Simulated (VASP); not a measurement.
# ScZn (P1) in VASP: further runs

One crystal, ScZn, is run at these levels: PBE; tasks: single point.

All numbers are computed with VASP 6.6.1; they aren't measurements. Logs are shortened: lines on timing, memory, paths and dates and some standing lists are left out, and cuts for length are marked.

### Step 1. Starting point

The typed cell holds 4 atoms: a = 6.601 Å, b = 3.300 Å, c = 3.304 Å, α = 90.33°, β = 90.20°, γ = 89.99°.

The cell was built by a generator and needn't be a form met in nature.

### Step 2. Single point, PBE

Contents of INCAR:

```
SYSTEM = ScZn
ALGO     = Normal         ! electronic algorithm
EDIFF    = 1E-7           ! SCF threshold, eV
ENCUT    = 520            ! plane-wave cutoff, eV
GGA      = PE             ! functional
ISIF     = 2              ! what is computed and relaxed
ISMEAR   = -1             ! smearing method
LASPH    = .TRUE.         ! aspherical terms in the spheres
LCHARG   = .FALSE.        ! write CHGCAR
LREAL    = .FALSE.        ! projectors in reciprocal space
LWAVE    = .FALSE.        ! write WAVECAR
NBANDS   = 31             ! bands
NELM     = 100            ! most SCF steps
PREC     = Accurate       ! precision mode
SIGMA    = 0.1            ! smearing width, eV
```

Contents of KPOINTS:

```
k-points
0
G
  2 4 4
  0 0 0
```

Contents of POSCAR:

```
ScZn
1.0
    6.6010370000      0.0005950000     -0.0114500000
    0.0002970000      3.2998540000     -0.0094830000
   -0.0057250000     -0.0094830000      3.3036950000
Zn Sc
2 2
Direct
    0.2360816841      0.4934900500      0.4928381408
    0.7446672067      0.4722610423      0.4745931119
   -0.0011086443      0.9885948859      0.0435652054
    0.5080375413      0.9683038435      0.0237892588
```

Potentials or basis: VASP PAW PBE potentials, release 64 (Zn, Sc_sv).

Started as:

```bash
$ cat potpaw_PBE.64/Zn/POTCAR potpaw_PBE.64/Sc_sv/POTCAR > POTCAR
$ mpirun -np 1 vasp_std > vasp.out
```

OUTCAR:

```text
SYSTEM = ScZn
   EDIFF = 1E-7
   ENCUT = 520
   GGA = PE
   ISIF = 2
   ISMEAR = -1
   LASPH = .TRUE.
   LREAL = .FALSE.
   NELM = 100
   PREC = Accurate

 ion  position               nearest neighbor table
   1  0.236  0.493  0.493-   3 2.71   3 2.72   4 2.85   3 2.90   3 2.93   4 2.94   4 2.95   4 3.05

   2  0.745  0.472  0.475-   4 2.71   4 2.72   3 2.72   3 2.79   4 2.90   4 2.92   3 2.98   3 3.03

   3  0.999  0.989  0.044-   1 2.71   2 2.72   1 2.72   2 2.79   1 2.90   1 2.93   2 2.98   2 3.03
                             4 3.24   4 3.36
   4  0.508  0.968  0.024-   2 2.71   2 2.72   1 2.85   2 2.90   2 2.92   1 2.94   1 2.95   1 3.05
                             3 3.24   3 3.36

  LATTYP: Found a triclinic cell.
 ALAT       =     3.3037135705
 B/A-ratio  =     0.9988358763
 C/A-ratio  =     1.9980687842
 COS(alpha) =     0.0001851251
 COS(beta)  =     0.0034677181
 COS(gamma) =     0.0057442858

  Lattice vectors:

 A1 = (   0.0057250000,   0.0094830000,  -3.3036950000)
 A2 = (   0.0002970000,   3.2998540000,  -0.0094830000)
 A3 = (   6.6010370000,   0.0005950000,  -0.0114500000)

Analysis of symmetry for initial positions (statically):
=====================================================================
 Subroutine PRICEL returns:
 Original cell was already a primitive cell.

 Routine SETGRP: Setting up the symmetry group for a
 triclinic supercell.

 Subroutine GETGRP returns: Found  1 space group operations
 (whereof  1 operations were pure point group operations)
 out of a pool of  2 trial point group operations.

The static configuration has the point symmetry C_1 .

Analysis of symmetry for dynamics (positions and initial velocities):
=====================================================================
 Subroutine PRICEL returns:
 Original cell was already a primitive cell.

 Routine SETGRP: Setting up the symmetry group for a
 triclinic supercell.

 Subroutine GETGRP returns: Found  1 space group operations
 (whereof  1 operations were pure point group operations)
 out of a pool of  2 trial point group operations.

The dynamic configuration has the point symmetry C_1 .

 Subroutine INISYM returns: Found  1 space group operations
 (whereof  1 operations are pure point group operations),
 and found     1 'primitive' translations

----------------------------------------------------------------------------------------

                                     Primitive cell

  volume of cell :      71.9618

  direct lattice vectors                    reciprocal lattice vectors
     6.601037000  0.000595000 -0.011450000     0.151491805 -0.000012881  0.000262484
     0.000297000  3.299854000 -0.009483000    -0.000025807  0.303046212  0.000869826
    -0.005725000 -0.009483000  3.303695000     0.000524969  0.000869826  0.302694787

  length of vectors
     6.601046957  3.299867639  3.303713571     0.151492033  0.303047462  0.302696492

  position of ions in fractional coordinates (direct lattice)
     0.236081684  0.493490050  0.492838141
     0.744667207  0.472261042  0.474593112
     0.998891356  0.988594886  0.043565205
     0.508037541  0.968303844  0.023789259

  ion indices of the primitive-cell ions
   primitive index   ion index
                 1           1
                 2           2
                 3           3
                 4           4

----------------------------------------------------------------------------------------

 KPOINTS: k-points

Automatic generation of k-mesh.
 Grid dimensions read from file:
 generate k-points for:    2    4    4

 Generating k-lattice:

  Cartesian coordinates                     Fractional coordinates (reciprocal lattice)
     0.075745903 -0.000006440  0.000131242     0.500000000 -0.000000000  0.000000000
    -0.000006452  0.075761553  0.000217456    -0.000000000  0.250000000 -0.000000000
     0.000131242  0.000217456  0.075673697     0.000000000  0.000000000  0.250000000

  Length of vectors
     0.075746017  0.075761865  0.075674123

  Shift w.r.t. Gamma in fractional coordinates (k-lattice)
     0.000000000  0.000000000  0.000000000

 Subroutine IBZKPT returns following result:
 ===========================================

 Found     20 irreducible k-points:

 Following reciprocal coordinates:
            Coordinates               Weight
  0.000000  0.000000  0.000000      1.000000
  0.500000 -0.000000  0.000000      1.000000
 -0.000000  0.250000  0.000000      2.000000
  0.500000  0.250000  0.000000      2.000000
 -0.000000  0.500000  0.000000      1.000000
  0.500000  0.500000  0.000000      1.000000
[... 12 lines left out ...]
 -0.000000  0.500000  0.500000      1.000000
  0.500000  0.500000  0.500000      1.000000
   k-points           NKPTS =     20   k-points in BZ     NKDIM =     20   number of bands    NBANDS=     31
   number of dos      NEDOS =    301   number of ions     NIONS =      4
   total plane-waves  NPLWV =  39200
   dimension x,y,z NGX =    50 NGY =   28 NGZ =   28
   dimension x,y,z NGXF=   100 NGYF=   56 NGZF=   56
   ions per type =               2   2
   NGX,Y,Z   is equivalent  to a cutoff of  12.59, 14.11, 14.09 a.u.
   NGXF,Y,Z  is equivalent  to a cutoff of  25.18, 28.21, 28.18 a.u.
 SYSTEM =  ScZn
   PREC   = accura    normal or accurate (medium, high low for compatibility)
   ISTART =      0    job   : 0-new  1-cont  2-samecut
   ICHARG =      2    charge: 1-file 2-atom 10-const
   ISPIN  =      1    spin polarized calculation?
   LNONCOLLINEAR =      F non collinear calculations
   LSORBIT =      F    spin-orbit coupling
   LASPH  =      T    aspherical Exc in radial PAW
   ENCUT  =  520.0 eV  38.22 Ry    6.18 a.u.  12.27  6.14  6.14*2*pi/ulx,y,z
   NELM   =    100;   NELMIN=  2; NELMDL= -5     # of ELM steps
   EDIFF  = 0.1E-06   stopping-criterion for ELM
   LREAL  =      F    real-space projection
   EDIFFG = 0.1E-05   stopping-criterion for IOM
   NSW    =      0    number of steps for IOM
   IBRION =     -1    ionic relax: 0-MD 1-quasi-New 2-CG
   NFREE  =      0    steps in history (QN), initial steepest desc. (CG)
   ISIF   =      2    stress and relaxation
   ISYM   =      2    0-nonsym 1-usesym 2-fastsym
   POTIM  = 0.5000    time-step for ionic-motion
   TEBEG  =    0.0;   TEEND  =   0.0 temperature during run
   PSTRESS=    0.0 pullay stress
   NELECT =      46.0000    total number of electrons
   NUPDOWN=      -1.0000    fix difference up-down
   EMIN   =  10.00;   EMAX   =-10.00  energy-range for DOS
   EFERMI =   0.00;   METHOD = LEGACY
   ISMEAR =    -1;   SIGMA  =   0.10  broadening in eV -4-tet -1-fermi 0-gaus
   EFERMI_NEDOS =   21; number of points for ismear=-14 and -15
   IALGO  =     38    algorithm
   IMIX   =      4    mixing-type and parameters
     AMIX     =   0.40;   BMIX     =  1.00
     AMIX_MAG =   1.60;   BMIX_MAG =  1.00
  volume/ion in A,a.u.               =      17.99       121.41
  Fermi-wavevector in a.u.,A,eV,Ry     =   1.410241  2.664970 27.059005  1.988781
  Thomas-Fermi vector in A             =   2.532215
   LORBIT       =      0    0 simple, 1 ext, 2 COOP (PROOUT), +10 PAW based schemes
   GGA     = PE    functional components
   LHFCALC =     F    Hartree Fock is set to
   AEXX    =    0.0000 exact exchange contribution
   IVDW    =     0    specifies the selected vdW correction
   LEPSILON=     F    determine dielectric tensor
   LRPA    =     F    only Hartree local field effects (RPA)
 non-spin polarized calculation
  energy-cutoff  :      520.00
  volume of cell :       71.96
 maximum number of plane-waves:      1966
 NGX is ok and might be reduce to    50
   NGX = 25   NGY = 13   NGZ = 13

 number of electron      45.9999968 magnetization

 Free energy of the ion-electron system (eV)
  ---------------------------------------------------
  ext. energy  EPLUGINS =         0.00000000
  ---------------------------------------------------
  free energy    TOTEN  =       -15.84204727 eV

  energy without entropy =      -15.69681847  energy(sigma->0) =      -15.76943287

 E-fermi :   3.8382     XC(G=0): -10.9844

 val. band max:        3.8211249881   @ k =   0.5000  -0.2500   0.2500
 cond. band min:       4.0158638562   @ k =   0.0000   0.0000   0.0000
 fundamental gap:      0.1947388680
 Fermi energy:         3.8381875698

 k-point     1 :       0.0000    0.0000    0.0000
  band No.  band energies     occupation
      1     -45.5066      2.00000
      2     -45.4213      2.00000
      3     -24.2489      2.00000
      4     -24.0614      2.00000
      5     -24.0602      2.00000
      6     -24.0235      2.00000
[... 23 lines left out ...]
     30       7.1348      0.00000
     31       8.0880      0.00000

 k-point     2 :       0.5000   -0.0000    0.0000
  band No.  band energies     occupation
      1     -45.5056      2.00000
      2     -45.4223      2.00000
      3     -24.1765      2.00000
      4     -24.0983      2.00000
      5     -24.0602      2.00000
      6     -24.0590      2.00000
[... 23 lines left out ...]
     30       7.1263      0.00000
     31       7.5874      0.00000

 k-point     3 :      -0.0000    0.2500    0.0000
  band No.  band energies     occupation
      1     -45.4974      2.00000
      2     -45.4121      2.00000
      3     -24.2329      2.00000
      4     -24.1651      2.00000
      5     -24.0830      2.00000
      6     -24.0511      2.00000
[... 23 lines left out ...]
     30       7.0993      0.00000
     31       7.7589      0.00000

 k-point     4 :       0.5000    0.2500    0.0000
  band No.  band energies     occupation
      1     -45.4965      2.00000
      2     -45.4131      2.00000
      3     -24.1660      2.00000
      4     -24.1615      2.00000
      5     -24.0865      2.00000
      6     -24.0835      2.00000
[... 499 lines left out ...]
     30       6.7941      0.00000
     31       8.2362      0.00000

 k-point    19 :      -0.0000    0.5000    0.5000
  band No.  band energies     occupation
      1     -45.4709      2.00000
      2     -45.3854      2.00000
      3     -24.2385      2.00000
      4     -24.2337      2.00000
      5     -24.1926      2.00000
      6     -24.1575      2.00000
[... 23 lines left out ...]
     30       7.9214      0.00000
     31       7.9337      0.00000

 k-point    20 :       0.5000    0.5000    0.5000
  band No.  band energies     occupation
      1     -45.4700      2.00000
      2     -45.3863      2.00000
      3     -24.2366      2.00000
      4     -24.2318      2.00000
      5     -24.1599      2.00000
      6     -24.1580      2.00000
[... 23 lines left out ...]
     30       7.5423      0.00000
     31       7.6417      0.00000

------------------------ aborting loop because EDIFF is reached ----------------------------------------

  FORCE on cell =-STRESS in cart. coord.  units (eV):
  Direction    XX          YY          ZZ          XY          YZ          ZX
  --------------------------------------------------------------------------------------
  -------------------------------------------------------------------------------------
  Total        2.2993797      2.3775918      2.0741889     -0.1020958      0.1750177      0.3966726
  in kB       51.1940301     52.9353662     46.1803196     -2.2730884      3.8966436      8.8316296
  external PRESSURE =      50.1032387 kB  Pullay stress =       0.0000000 kB

 VOLUME and BASIS-vectors are now :
 -----------------------------------------------------------------------------
  energy-cutoff  :      520.00
  volume of cell :       71.96
      direct lattice vectors                 reciprocal lattice vectors
     6.601037000  0.000595000 -0.011450000     0.151491805 -0.000012881  0.000262484
     0.000297000  3.299854000 -0.009483000    -0.000025807  0.303046212  0.000869826
    -0.005725000 -0.009483000  3.303695000     0.000524969  0.000869826  0.302694787

 POSITION                                       TOTAL-FORCE (eV/Angst)
 -----------------------------------------------------------------------------------
      1.55571      1.62391      1.62080         0.485983     -0.169033      0.568074
      4.91300      1.55433      1.55491         0.228347      0.111444      0.863680
      6.59376      3.26240      0.12311        -0.124054     -0.106933     -0.885434
      3.35373      3.19534      0.06359        -0.590275      0.164521     -0.546319
 -----------------------------------------------------------------------------------
    total drift:                                0.000903      0.000323      0.001217

  FREE ENERGIE OF THE ION-ELECTRON SYSTEM (eV)
  ---------------------------------------------------
  free  energy   TOTEN  =       -15.8420472662 eV

  energy  without entropy=      -15.6968184735  energy(sigma->0) =      -15.76943287
```

Wall time 36 s (1 thread of AMD EPYC 9R45 (Zen 5), shared host); peak memory 0.17 GiB.

What came out:

| Item | Value |
| --- | --- |
| Free energy | -15.8420 eV |
| Pressure | 5.0 GPa |
| Largest force | 0.900 eV/Å |
| Band gap on the k mesh | none (metal or under the smearing width) |

Forces on the atoms (eV/Å):
```
Zn   0.486 -0.169  0.568
Zn   0.228  0.111  0.864
Sc  -0.124 -0.107 -0.885
Sc  -0.590  0.165 -0.546
```

Stress tensor (GPa, compression positive):
```
 5.12 -0.23  0.88
-0.23  5.29  0.39
 0.88  0.39  4.62
```

Levels at points of the mesh, in eV from the Fermi level:
```tsv
k point	band 20	band 21	band 22	band 23	band 24	band 25	band 26	band 27
(0.00, 0.00, 0.00)	-4.37	-3.57	0.18	0.23	0.55	1.42	1.48	3.22
(0.50, 0.00, 0.00)	-6.62	-0.70	-0.59	0.33	0.39	2.02	2.10	2.16
(0.00, 0.50, 0.00)	-3.61	-3.50	-0.51	-0.50	0.45	0.56	1.42	1.48
(0.50, 0.50, 0.00)	-4.05	-2.51	-2.43	0.50	0.67	0.94	0.97	1.86
(0.00, 0.00, 0.50)	-3.58	-3.47	-0.56	-0.52	0.50	0.57	1.43	1.46
(0.50, 0.00, 0.50)	-4.04	-2.52	-2.45	0.48	0.71	0.91	1.04	1.83
(0.00, 0.50, 0.50)	-1.71	-1.64	-1.62	-0.56	-0.47	0.50	1.05	2.36
(0.50, 0.50, 0.50)	-2.85	-1.24	-1.19	-1.13	-1.09	1.60	1.73	3.32
```

Caveat: the k mesh is coarse (spacing up to 0.48 Å⁻¹), so the values aren't converged.

### Step 3. Single point, PBE

Contents of INCAR:

```
ALGO     = Normal         # electronic algorithm
EDIFF    = 1E-7           # SCF threshold, eV
ENCUT    = 520            # plane-wave cutoff, eV
GGA      = PE             # functional
ISIF     = 2              # what is computed and relaxed
ISMEAR   = -1             # smearing method
LASPH    = T              # aspherical terms in the spheres
LCHARG   = T              # write CHGCAR
LELF     = T              # ELF
LREAL    = F              # projectors in reciprocal space
LVHAR    = T            
LWAVE    = F              # write WAVECAR
NBANDS   = 31             # bands
NELM     = 100            # most SCF steps
PREC     = Accurate       # precision mode
SIGMA    = 0.1            # smearing width, eV
```

Contents of KPOINTS:

```
k-points
0
Gamma
  2 4 4
```

Contents of POSCAR:

```
ScZn
1.0
    6.6010370000      0.0005950000     -0.0114500000
    0.0002970000      3.2998540000     -0.0094830000
   -0.0057250000     -0.0094830000      3.3036950000
Zn Sc
2 2
Direct
    0.2289300240      0.5007856286      0.4854658795
    0.7443742039      0.4632461066      0.4657197615
   -0.0062701871      1.0042726873      0.0404422092
    0.5097767673      0.9693931823      0.0295568143
```

Potentials or basis: VASP PAW PBE potentials, release 64 (Zn, Sc_sv).

Started as:

```bash
$ cat potpaw_PBE.64/Zn/POTCAR potpaw_PBE.64/Sc_sv/POTCAR > POTCAR
$ mpirun -np 1 vasp_std > vasp.out
```

It took 38 s on 1 thread of AMD EPYC 9R45 (Zen 5), shared host; peak memory 0.17 GiB.

Results (log left out):

- Free energy: -15.7404 eV
- Pressure: 5.6 GPa
- Largest force: 1.192 eV/Å
- Band gap on the k mesh: none (metal or under the smearing width)

Forces in eV/Å, atoms in the order of the input:
```
Zn   0.594 -0.117  0.659
Zn   0.193  0.421  1.099
Sc   0.036 -0.398 -1.025
Sc  -0.823  0.094 -0.733
```

Stress tensor (GPa, compression positive):
```
 5.88 -0.34  1.02
-0.34  5.92  0.87
 1.02  0.87  5.07
```

Levels at points of the mesh, in eV from the Fermi level:
```csv
k point,band 20,band 21,band 22,band 23,band 24,band 25,band 26,band 27
"(0.00, 0.00, 0.00)",-4.38,-3.57,0.14,0.22,0.55,1.41,1.49,3.19
"(0.50, 0.00, 0.00)",-6.58,-0.76,-0.55,0.29,0.39,1.96,2.08,2.20
"(0.00, 0.50, 0.00)",-3.66,-3.47,-0.53,-0.51,0.45,0.57,1.44,1.49
"(0.50, 0.50, 0.00)",-4.03,-2.55,-2.41,0.41,0.69,0.95,1.02,1.83
"(0.00, 0.00, 0.50)",-3.57,-3.48,-0.59,-0.52,0.52,0.57,1.43,1.48
"(0.50, 0.00, 0.50)",-4.02,-2.56,-2.41,0.42,0.72,0.91,1.06,1.80
"(0.00, 0.50, 0.50)",-1.74,-1.66,-1.62,-0.57,-0.49,0.51,1.04,2.33
"(0.50, 0.50, 0.50)",-2.80,-1.30,-1.24,-1.10,-1.05,1.54,1.77,3.19
```

Caveat: the k mesh is coarse (spacing up to 0.48 Å⁻¹), so the values aren't converged; forces of over 1 eV/Å show positions far from the minimum, so gaps and moduli don't describe the material at rest.
